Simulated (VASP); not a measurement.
Method: PBE GGA with D3 dispersion (Becke-Johnson damping), VASP's PBE PAW potentials (set 64) (plane waves; VASP).

VASP input:

KPOINTS:
```
k-points along high-symmetry lines
10
Line-mode
Reciprocal
  0.000000   0.000000   0.000000 ! GAMMA
  0.500000  -0.000000   0.000000 ! M

  0.500000  -0.000000   0.000000 ! M
  0.333333   0.333333   0.000000 ! K

  0.333333   0.333333   0.000000 ! K
  0.000000   0.000000   0.000000 ! GAMMA

  0.000000   0.000000   0.000000 ! GAMMA
  0.000000   0.000000   0.500000 ! A

  0.000000   0.000000   0.500000 ! A
  0.500000  -0.000000   0.500000 ! L

  0.500000  -0.000000   0.500000 ! L
  0.333333   0.333333   0.500000 ! H

  0.333333   0.333333   0.500000 ! H
  0.000000   0.000000   0.500000 ! A

  0.500000  -0.000000   0.500000 ! L
  0.500000  -0.000000   0.000000 ! M

  0.333333   0.333333   0.500000 ! H
  0.333333   0.333333   0.000000 ! K
```

File POSCAR:
```
PtSe2
4.8008650
  0.3929153737  -0.6805494428   0.0000000000
  0.3929153737   0.6805494428   0.0000000000
  0.0000000000   0.0000000000   1.0000000395
Pt Se
1 2
Direct
  0.0000000000   0.0000000000   0.0000000000
  0.3333330000   0.6666670000   0.2664774032
  0.6666670000   0.3333330000   0.7335225968
```

INCAR:
```
SYSTEM = PtSe2
PREC = Accurate
ENCUT = 520
EDIFF = 1E-7
NELM = 100
ALGO = Normal
LREAL = .FALSE.
LASPH = .TRUE.
ISMEAR = 0
SIGMA = 0.05
GGA = PE
IVDW = 12
LMAXMIX = 6
LWAVE = .FALSE.
LCHARG = .FALSE.
LORBIT = 11
ICHARG = 11
```

POTCAR, in this order: Pt Se (PBE.64 set). Program: vasp_std. Read from the step before: CHGCAR.

The run wrote:

### OUTCAR
```
 ion  position               nearest neighbor table
   1  0.000  0.000  0.000-   2 2.53   3 2.53   3 2.53   2 2.53   3 2.53   2 2.53
   2  0.333  0.667  0.266-   1 2.53   1 2.53   1 2.53
   3  0.667  0.333  0.734-   1 2.53   1 2.53   1 2.53
  LATTYP: Found a hexagonal cell.
 ALAT       =     3.7726675491
 C/A-ratio  =     1.2725386287
 Subroutine PRICEL returns:
 Original cell was already a primitive cell.
 Subroutine GETGRP returns: Found 12 space group operations
The static configuration has the point symmetry D_3d.
The dynamic configuration has the point symmetry D_3d.
 Subroutine INISYM returns: Found 12 space group operations
   k-points           NKPTS =     90   k-points in BZ     NKDIM =     90   number of bands    NBANDS=     15
   number of dos      NEDOS =    301   number of ions     NIONS =      3
   total plane-waves  NPLWV =  28224
   dimension x,y,z NGX =    28 NGY =   28 NGZ =   36
   dimension x,y,z NGXF=    56 NGYF=   56 NGZF=   72
   ions per type =               1   2
   PREC   = accura    normal or accurate (medium, high low for compatibility)
   ISTART =      0    job   : 0-new  1-cont  2-samecut
   ICHARG =     11    charge: 1-file 2-atom 10-const
   ISPIN  =      1    spin polarized calculation?
   LNONCOLLINEAR =      F non collinear calculations
   LSORBIT =      F    spin-orbit coupling
   INIWAV =      1    electr: 0-lowe 1-rand  2-diag
   ENCUT  =  520.0 eV  38.22 Ry    6.18 a.u.   7.01  7.01  8.93*2*pi/ulx,y,z
   NELM   =    100;   NELMIN=  2; NELMDL= -5     # of ELM steps
   EDIFF  = 0.1E-06   stopping-criterion for ELM
   LREAL  =      F    real-space projection
   NLSPLINE    = F    spline interpolate recip. space projectors
   LMAXMIX     =    6 max onsite mixed and CHGCAR
   VOSKOWN=      0    Vosko Wilk Nusair interpolation
   EDIFFG = 0.1E-05   stopping-criterion for IOM
   NSW    =      0    number of steps for IOM
   NBLOCK =      1;   KBLOCK =      1    inner block; outer block
   IBRION =     -1    ionic relax: 0-MD 1-quasi-New 2-CG
   NFREE  =      0    steps in history (QN), initial steepest desc. (CG)
   ISIF   =      2    stress and relaxation
   ISYM   =      2    0-nonsym 1-usesym 2-fastsym
...
```

**OSZICAR**
```
       N       E                     dE             d eps       ncg     rms          rms(c)
DAV:   1     0.115140082337E+03    0.11514E+03   -0.10362E+04  2732   0.129E+03
DAV:   2    -0.939800210671E+01   -0.12454E+03   -0.12203E+03  3547   0.239E+02
DAV:   3    -0.138950350673E+02   -0.44970E+01   -0.44734E+01  3169   0.475E+01
DAV:   4    -0.139300188345E+02   -0.34984E-01   -0.34967E-01  3442   0.459E+00
DAV:   5    -0.139304953413E+02   -0.47651E-03   -0.47649E-03  3253   0.497E-01
DAV:   6    -0.139305077321E+02   -0.12391E-04   -0.12391E-04  3526   0.785E-02
DAV:   7    -0.139305081069E+02   -0.37477E-06   -0.37470E-06  3295   0.129E-02
DAV:   8    -0.139305081176E+02   -0.10743E-07   -0.11415E-07  3181   0.230E-03
   1 F= -.15406708E+02 E0= -.15405601E+02  d E =-.221321E-02
```

File OUTCAR:
```
 val. band max:        6.7254346890   @ k =   0.3333   0.3333   0.0000

 cond. band min:       6.7771646994   @ k =   0.3889   0.2222   0.0000



 k-point     1 :       0.0000    0.0000    0.0000
  band No.  band energies     occupation
      1      -8.9290      2.00000
      2      -5.7894      2.00000
      3      -0.3660      2.00000
      4       0.5203      2.00000
      5       0.5203      2.00000
      6       2.9609      2.00000
      7       2.9609      2.00000
      8       4.2834      2.00000
      9       5.7527      2.00000
     10       5.7527      2.00000
     11       7.5689      0.00000
     12       7.7994      0.00000
     13       7.7995      0.00000
     14      10.0970      0.00000
     15      10.8718      0.00000

 k-point     2 :       0.0556    0.0000    0.0000
  band No.  band energies     occupation
      1      -8.8956      2.00000
      2      -5.8100      2.00000
      3      -0.3239      2.00000
      4       0.5423      2.00000
      5       0.5545      2.00000
      6       2.9185      2.00000
      7       2.9362      2.00000
      8       4.2126      2.00000
      9       5.5853      2.00000
     10       5.6949      2.00000
     11       7.1613      0.00000
     12       7.8486      0.00000
     13       8.1072      0.00000
     14      10.3293      0.00000
     15      11.0798      0.00000

 k-point     3 :       0.1111    0.0000    0.0000
  band No.  band energies     occupation
      1      -8.7966      2.00000
      2      -5.8696      2.00000
      3      -0.1998      2.00000
      4       0.6065      2.00000
      5       0.6547      2.00000
      6       2.7722      2.00000
      7       2.8696      2.00000
      8       3.9906      2.00000
      9       5.2410      2.00000
     10       5.5298      2.00000
     11       6.6507      1.99653
     12       7.9880      0.00000
     13       8.3441      0.00000
     14      10.8838      0.00000
     15      11.6195      0.00000

...
```

The density is held fixed in this step, so its total energy and stress have no physical meaning. Unless said otherwise, spin-orbit coupling is left out, though it shifts the bands of the heavy elements here.

The compound is PtSe2 in the 1T layered structure. It was relaxed first. At this level it is a metal: band 11 is empty at Γ but filled at other k-points. The "val. band max" and "cond. band min" lines give only the highest filled and lowest empty levels on the sampled path, and their difference is no band gap.
